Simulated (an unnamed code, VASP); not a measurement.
# Ta16H3N in two plane-wave programs, part 2 of 3

One calculation is typed for both programs; each brings its own data sets. How far apart do they land? Of the first pair: The structure shown is the start of the unnamed-code relaxation below; VASP solves that cell, so the two are compared at the walk's first step.

VASP 6.6.1 and the unnamed code.

So far: Starting point; the unnamed code: relaxation, PBE.

### 3. VASP: single point, PBE, start cell, pair 1

Level of this step: PBE; plane waves and PAW (H, N, Ta_pv) (VASP).

The same cell, functional, mesh and smearing now go to VASP, with its own data sets.

Lines of VASP's logs that name or quote its potential files are left out.

INCAR reads:

```
SYSTEM = Ta16H3N
PREC = Accurate
ENCUT = 520
EDIFF = 1E-06
NELM = 120
ISMEAR = -1
SIGMA = 0.05
LREAL = .FALSE.
ALGO = Normal
GGA = PE
NBANDS = 114
LASPH = .TRUE.
LORBIT = 11
LWAVE = .FALSE.
LCHARG = .FALSE.
ISIF = 2
LDIPOL = .TRUE.
IDIPOL = 3
DIPOL = 0.5 0.5 0.497
LVHAR = .TRUE.
GGA_COMPAT = .FALSE.
NELMDL = -8
KPAR = 4
```

POSCAR reads:

```
Ta16H3N
1.0
    6.6200000000      0.0000000000      0.0000000000
    3.3100000000      4.6810468915      0.0000000000
    0.0000000000      0.0000000000     24.5515703372
H N Ta
3 1 16
Direct
    0.1448422961      0.0000000000      0.6945205445
    0.8439009830      0.1730382153      0.6945205445
    0.0163657728      0.8269618078      0.6945205445
    0.0021022659      0.0000000000      0.6790429195
    0.0000000000      0.0000000000      0.5914721462
    0.5000000000      0.0000000000      0.5914721462
    0.0000000476      0.4999999048      0.5914721462
    0.5000000476      0.4999999048      0.5914721462
    0.7500000476      0.4999999048      0.4961412583
    0.2500000476      0.4999999048      0.4961412583
    0.7500000000      0.0000000000      0.4961412583
    0.2500000000      0.0000000000      0.4961412583
    0.0000000000      0.0000000000      0.4008103296
    0.5000000000      0.0000000000      0.4008103296
    0.0000000476      0.4999999048      0.4008103296
    0.5000000476      0.4999999048      0.4008103296
    0.7500000476      0.4999999048      0.3054794417
    0.2500000476      0.4999999048      0.3054794417
    0.7500000000      0.0000000000      0.3054794417
    0.2500000000      0.0000000000      0.3054794417
```

KPOINTS reads:

```
Automatic mesh
0
Gamma
6 6 1
0 0 0
```

The projector-augmented-wave data sets are H, N and Ta_pv (PBE family, release 64).

Started as:

```console
> mpirun -np 4 vasp_std
```

Numbers of over 12 decimals in the logs are rounded to 6 here.

What it wrote:

```text
[banner, memory and clock lines left out]
running    4 mpi-ranks, on    1 nodes
 distrk:  each k-point on    1 cores,    4 groups
 distr:  one band on    1 cores,    1 groups

 POSCAR found type information on POSCAR H N Ta
 POSCAR found :  3 types and      20 ions
|                                                                             |
|               ----> ADVICE to this user running VASP <----                  |
|                                                                             |
|     You have a (more or less) 'large supercell' and for larger cells it     |
|     might be more efficient to use real-space projection operators.         |
|     Therefore, try LREAL= Auto in the INCAR file.                           |
|     Mind: For very accurate calculation, you might also keep the            |
|     reciprocal projection scheme (i.e. LREAL=.FALSE.).                      |
|                                                                             |

 LDA part: xc-table for (Slater+PW92), standard interpolation
 POSCAR, INCAR and KPOINTS ok, starting setup
 FFT: planning ... GRIDC
 FFT: planning ... GRID_SOFT
 FFT: planning ... GRID
 WAVECAR not read
 entering main loop
       N       E                     dE             d eps       ncg     rms          rms(c)
DAV:   1     0.167210153006E+04    0.16721E+04   -0.10186E+05  5728   0.144E+03
DAV:   2    -0.121063731724E+03   -0.17932E+04   -0.17550E+04  5244   0.396E+02
DAV:   3    -0.212369763413E+03   -0.91306E+02   -0.87284E+02  5680   0.755E+01
DAV:   4    -0.217189902026E+03   -0.48201E+01   -0.47212E+01  5944   0.151E+01
DAV:   5    -0.217404802057E+03   -0.21490E+00   -0.21354E+00  6232   0.274E+00
DAV:   6    -0.217413442560E+03   -0.86405E-02   -0.86061E-02  6200   0.479E-01
DAV:   7    -0.217413942604E+03   -0.50004E-03   -0.49877E-03  6232   0.973E-02
DAV:   8    -0.217413978131E+03   -0.35528E-04   -0.35457E-04  5808   0.212E-02    0.515E+01
DAV:   9    -0.227395036796E+03   -0.99811E+01   -0.16178E+02  5892   0.429E+01    0.292E+01
DAV:  10    -0.233416113242E+03   -0.60211E+01   -0.29054E+02  6334   0.369E+01    0.283E+01
DAV:  11    -0.321768687857E+03   -0.88353E+02   -0.60099E+02  6596   0.441E+01    0.369E+01
DAV:  12    -0.195230666882E+03    0.12654E+03   -0.26372E+02  6432   0.277E+01    0.119E+01
DAV:  13    -0.201147059961E+03   -0.59164E+01   -0.90786E+01  6056   0.157E+01    0.664E+00
DAV:  14    -0.200217634441E+03    0.92943E+00   -0.24795E+01  5984   0.105E+01    0.418E+00
[...]
DAV:  31    -0.199791808643E+03   -0.69188E-04   -0.71617E-06  4136   0.552E-03    0.449E-03
DAV:  32    -0.199791838198E+03   -0.29555E-04   -0.27410E-06  3752   0.386E-03    0.291E-03
DAV:  33    -0.199791858689E+03   -0.20491E-04   -0.15672E-06  3568   0.347E-03    0.126E-03
DAV:  34    -0.199791866696E+03   -0.80068E-05   -0.58490E-07  3408   0.219E-03    0.830E-04
DAV:  35    -0.199791871850E+03   -0.51538E-05   -0.26289E-07  3184   0.133E-03    0.800E-04
DAV:  36    -0.199791874955E+03   -0.31051E-05   -0.18479E-07  3216   0.943E-04    0.679E-04
DAV:  37    -0.199791876033E+03   -0.10784E-05   -0.82564E-08  3064   0.628E-04    0.688E-04
DAV:  38    -0.199791876615E+03   -0.58179E-06   -0.60049E-08  2936   0.636E-04
   1 F= -.19979188E+03 E0= -.19967976E+03  d E =-.224237E+00
```

Parts of OUTCAR (step 3):

```text
ion  position               nearest neighbor table
   1  0.145  0.000  0.695-   4 1.02
   2  0.844  0.173  0.695-   4 1.01
   3  0.016  0.827  0.695-   4 1.01
   4  0.002  0.000  0.679-   2 1.01   3 1.01   1 1.02   5 2.15
   5  0.000  0.000  0.591-   4 2.15  11 2.87  12 2.87   7 2.87   8 2.87   8 2.87   7 2.87   9 3.31
                            10 3.31   6 3.31   6 3.31
   6  0.500  0.000  0.591-  11 2.87  12 2.87   8 2.87   7 2.87   7 2.87   8 2.87  10 3.31   9 3.31
                             5 3.31   5 3.31
   7  0.000  0.500  0.591-   9 2.87  10 2.87   5 2.87   6 2.87   6 2.87   5 2.87  12 3.31  11 3.31
                             8 3.31   8 3.31
   8  0.500  0.500  0.591-   9 2.87  10 2.87   6 2.87   5 2.87   5 2.87   6 2.87  11 3.31  12 3.31
                             7 3.31   7 3.31
   9  0.750  0.500  0.496-   7 2.87   8 2.87  11 2.87  12 2.87  12 2.87  11 2.87  16 2.87  15 2.87
                             5 3.31   6 3.31  10 3.31  10 3.31  13 3.31  14 3.31
  10  0.250  0.500  0.496-   7 2.87   8 2.87  12 2.87  11 2.87  11 2.87  12 2.87  16 2.87  15 2.87
                             6 3.31   5 3.31   9 3.31   9 3.31  14 3.31  13 3.31
  11  0.750  0.000  0.496-   5 2.87   6 2.87   9 2.87  10 2.87  10 2.87   9 2.87  14 2.87  13 2.87
                             8 3.31   7 3.31  12 3.31  12 3.31  16 3.31  15 3.31
  12  0.250  0.000  0.496-   5 2.87   6 2.87  10 2.87   9 2.87   9 2.87  10 2.87  14 2.87  13 2.87
                             7 3.31   8 3.31  11 3.31  11 3.31  15 3.31  16 3.31
  13  0.000  0.000  0.401-  19 2.87  20 2.87  15 2.87  16 2.87  16 2.87  15 2.87  12 2.87  11 2.87
                            17 3.31  18 3.31  14 3.31  14 3.31   9 3.31  10 3.31
  14  0.500  0.000  0.401-  19 2.87  20 2.87  16 2.87  15 2.87  15 2.87  16 2.87  12 2.87  11 2.87
                            18 3.31  17 3.31  13 3.31  13 3.31  10 3.31   9 3.31
  15  0.000  0.500  0.401-  17 2.87  18 2.87  13 2.87  14 2.87  14 2.87  13 2.87  10 2.87   9 2.87
                            20 3.31  19 3.31  16 3.31  16 3.31  12 3.31  11 3.31
  16  0.500  0.500  0.401-  17 2.87  18 2.87  14 2.87  13 2.87  13 2.87  14 2.87  10 2.87   9 2.87
                            19 3.31  20 3.31  15 3.31  15 3.31  11 3.31  12 3.31
  17  0.750  0.500  0.305-  15 2.87  16 2.87  19 2.87  20 2.87  20 2.87  19 2.87  13 3.31  14 3.31
                            18 3.31  18 3.31
  18  0.250  0.500  0.305-  15 2.87  16 2.87  20 2.87  19 2.87  19 2.87  20 2.87  14 3.31  13 3.31
                            17 3.31  17 3.31
  19  0.750  0.000  0.305-  13 2.87  14 2.87  17 2.87  18 2.87  18 2.87  17 2.87  16 3.31  15 3.31
                            20 3.31  20 3.31
  20  0.250  0.000  0.305-  13 2.87  14 2.87  18 2.87  17 2.87  17 2.87  18 2.87  15 3.31  16 3.31
                            19 3.31  19 3.31

  LATTYP: Found a base centered orthorhombic cell.
 ALAT       =     6.6200000000
 B/A-ratio  =     1.4142135624
 C/A-ratio  =     3.7086964256

 Subroutine GETGRP returns: Found  1 space group operations
 (whereof  1 operations were pure point group operations)

The static configuration has the point symmetry C_1 .

 Found     20 irreducible k-points:

   k-points           NKPTS =     20   k-points in BZ     NKDIM =     20   number of bands    NBANDS=    114

   dimension x,y,z NGX =    50 NGY =   48 NGZ =  192
   dimension x,y,z NGXF=   100 NGYF=   96 NGZF=  384

   ENCUT  =  520.0 eV  38.22 Ry    6.18 a.u.  12.31 10.66 45.65*2*pi/ulx,y,z

   NELECT =     184.0000    total number of electrons

 k-points in reciprocal lattice and weights: Automatic mesh
   0.00000000  0.00000000  0.00000000       0.028
   0.16666667 -0.00000000  0.00000000       0.056
   0.16666667  0.16666667  0.00000000       0.056
   0.33333333  0.00000000  0.00000000       0.056
   0.33333333  0.33333333  0.00000000       0.056
   0.50000000  0.00000000  0.00000000       0.028
   0.50000000  0.50000000  0.00000000       0.028
   0.00000000  0.16666667  0.00000000       0.056
   0.33333333  0.16666667  0.00000000       0.056
[...]
-0.16666667  0.50000000  0.00000000       0.056
   0.00000000  0.50000000  0.00000000       0.028

 dipolmoment           0.000000      0.000000     -0.324045 electrons x Angstroem

 average (electrostatic) potential at core
       1 -40.8719       2 -40.9826       3 -40.9633       4 -71.0180       5 -42.3636
       6 -42.3313       7 -42.3964       8 -42.3965       9 -41.9640      10 -41.9640
      11 -41.9433      12 -41.9460      13 -41.9898      14 -41.9753      15 -41.9666
      16 -41.9666      17 -42.4075      18 -42.4075      19 -42.4015      20 -42.4022

 E-fermi :   0.0504

 k-point     1 :       0.0000    0.0000    0.0000
  band No.  band energies     occupation
    ...
     84      -0.2982      1.99813
     85      -0.2619      1.99613
     86      -0.0829      1.87003
     87      -0.0534      1.77690
     88      -0.0375      1.70600
     89       0.1632      0.18960
     90       0.2563      0.03204
     91       0.2672      0.02585
     92       0.4238      0.00114
     93       0.5741      0.00006
    ...

 k-point     2 :       0.1667   -0.0000    0.0000
  band No.  band energies     occupation
    ...
     87      -0.2093      1.98895
     88      -0.0866      1.87856
     89       0.0311      1.19082
     90       0.0584      0.92018
     91       0.0960      0.57278
     92       0.3696      0.00337
     93       0.6337      0.00002
     94       0.6816      0.00001
     95       0.7664      0.00000
     96       0.7971      0.00000
    ...

 k-point     3 :       0.1667    0.1667    0.0000
  band No.  band energies     occupation
    ...
     87      -0.2092      1.98894
     88      -0.0866      1.87869
     89       0.0311      1.19064
     90       0.0584      0.92015
     91       0.0961      0.57197
     92       0.3696      0.00337
     93       0.6337      0.00002
     94       0.6818      0.00001
     95       0.7664      0.00000
     96       0.7971      0.00000
    ...

  Total      -11.2651164    -12.0072515     -2.8410273     -0.0363950      0.0193371     -0.0450441
  in kB      -23.7228034    -25.2856390     -5.9828171     -0.0766429      0.0407212     -0.0948568
  external PRESSURE =     -18.3304198 kB  Pullay stress =       0.0000000 kB

  energy-cutoff  :      520.00
  volume of cell :      760.82
      direct lattice vectors                 reciprocal lattice vectors
     6.620000000  0.000000000  0.000000000     0.151057402 -0.106813713  0.000000000
     3.310000000  4.681046892  0.000000000     0.000000000  0.213627426  0.000000000
     0.000000000  0.000000000 24.551570337     0.000000000  0.000000000  0.040730592

 POSITION                                       TOTAL-FORCE (eV/Angst)
 -----------------------------------------------------------------------------------
      0.95886      0.00000     17.05157         0.419647     -0.010484      0.062923
      6.15938      0.81000     17.05157        -0.314988      0.608105      0.147790
      2.84558      3.87105     17.05157        -0.270403     -0.548036      0.124596
      0.01392      0.00000     16.67157         0.161125     -0.049354      1.712722
      0.00000      0.00000     14.52157        -0.013568      0.000407     -0.645326
      3.31000      0.00000     14.52157         0.043100     -0.000010     -0.719855
      1.65500      2.34052     14.52157        -0.005322     -0.017955     -0.840446
      4.96500      2.34052     14.52157        -0.004998      0.017389     -0.840080
      6.62000      2.34052     12.18105         0.001096     -0.107250      0.291759
      3.31000      2.34052     12.18105         0.001325      0.107211      0.291639
      4.96500      0.00000     12.18105        -0.173025      0.000012      0.027513
      1.65500      0.00000     12.18105         0.155274      0.000025      0.031640
      0.00000      0.00000      9.84052        -0.005734     -0.000032     -0.356875
      3.31000      0.00000      9.84052         0.002911     -0.000020     -0.325652
      1.65500      2.34052      9.84052         0.000828     -0.000761     -0.346216
      4.96500      2.34052      9.84052         0.000832      0.000753     -0.346087
      6.62000      2.34052      7.50000         0.000127     -0.014919      0.418322
      3.31000      2.34052      7.50000         0.000111      0.014884      0.418301
      4.96500      0.00000      7.50000         0.000465     -0.000001      0.451335
      1.65500      0.00000      7.50000         0.001195      0.000034      0.441995
 -----------------------------------------------------------------------------------
    total drift:                                0.000056      0.000073     -0.001139

  FREE ENERGIE OF THE ION-ELECTRON SYSTEM (eV)
  ---------------------------------------------------
  free  energy   TOTEN  =      -199.7918766151 eV

  energy  without entropy=     -199.5676393183  energy(sigma->0) =     -199.67975797

 vacuum level on the upper side and lower side of the slab         2.980         4.872

 total charge
# of ion       s       p       d       tot
------------------------------------------
    1        0.634   0.086   0.000   0.720
    2        0.640   0.089   0.000   0.729
    3        0.638   0.088   0.000   0.726
    4        1.252   2.775   0.000   4.026
    5        0.367   6.140   2.393   8.899
    6        0.372   6.095   2.360   8.828
    7        0.378   6.094   2.360   8.832
    8        0.378   6.094   2.360   8.832
    9        0.368   6.177   2.358   8.903
   10        0.368   6.177   2.358   8.903
   11        0.368   6.174   2.368   8.910
   12        0.368   6.175   2.367   8.909
   13        0.369   6.177   2.354   8.899
   14        0.368   6.178   2.355   8.901
   15        0.368   6.178   2.355   8.902
   16        0.368   6.178   2.355   8.902
   17        0.375   6.087   2.360   8.823
   18        0.375   6.087   2.360   8.823
   19        0.375   6.087   2.361   8.823
   20        0.375   6.087   2.361   8.823
--------------------------------------------------
tot          9.105 101.224  37.785 148.114

[... 3 further parts left out ...]
```

### 4. Differences

Known differences besides the potentials themselves: the data sets hold 216 valence electrons in the unnamed code (on its default PAW (the set named soft_2) files) and 184 in VASP; the cutoff is 420 eV in the unnamed code and 520 eV in VASP. Total energies have different zeros and are not compared.

Forces on 7 of the 20 atoms, those with the largest forces and the largest differences (eV/Å; atoms numbered as in POSCAR):

| atom | unnamed code x, y, z | VASP x, y, z |
| --- | --- | --- |
| H2 | -0.314, 0.605, 0.160 | -0.315, 0.608, 0.148 |
| H3 | -0.269, -0.545, 0.137 | -0.270, -0.548, 0.125 |
| N4 | 0.162, -0.050, 1.663 | 0.161, -0.049, 1.713 |
| Ta5 | -0.013, 0.000, -0.638 | -0.014, 0.000, -0.645 |
| Ta6 | 0.042, 0.000, -0.722 | 0.043, 0.000, -0.720 |
| Ta7 | -0.005, -0.018, -0.842 | -0.005, -0.018, -0.840 |
| Ta8 | -0.005, 0.018, -0.842 | -0.005, 0.017, -0.840 |

The forces differ by 7.5 meV/Å r.m.s., which is 2.1 % of the r.m.s. force of 0.362 eV/Å (both taken over all components). Where the cell holds vacuum, a pressure given here is an average over it and none of the material.

### 5. The unnamed code: relaxation, PBE

This run makes the geometry at which the two programs are then compared.

The structure compared here is the end of the unnamed-code relaxation.

This is the run of step 2 again, met here at its other cell.

(Part 2 of 3 ends here.)

[Lines on the potential files, build, host, timing and source positions are cut from VASP's logs without a mark.]

[Logs are printed without paths, hosts, clocks, repeated set-up lines and the standing remarks that a program may print on its own settings, such as how far it seeks lower states.]

[Hosts, paths, dates, database ids (printed as entryN), source tags and the programs' standing remarks are cut or masked in the printed files.]

[VASP runs that did not converge can be left out without a line of their own.]
